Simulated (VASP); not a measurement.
A 63-atom supercell of CdTe (zinc blende) holds Te vacancy in charge state +2. It is relaxed twice, with the total moment held at 0 and at 2 μB. These are PBE GGA, VASP's PBE PAW potentials (set 64) (plane waves; VASP) values and carry that method's errors. Run with PREC = Normal, LREAL = Auto, ISYM = 0, NELECT = 568.0, EDIFF = 1E-5, 400 eV cut-off, 1×1×1 Γ-centred mesh, Gaussian smearing of 0.050 eV, potentials Cd Te.

The cell is charged, with a uniform compensating background. The supercell is sampled at Γ alone, which is coarse: total energies, pressure and levels can be off, energies of defects by several tenths of an eV.

Problem. Which spin state lies lower, and by how much?

Solution. The state with 0 μB lies lower, by 0.57 eV.

The cell is a supercell with a defect, built from CdTe (zinc blende).
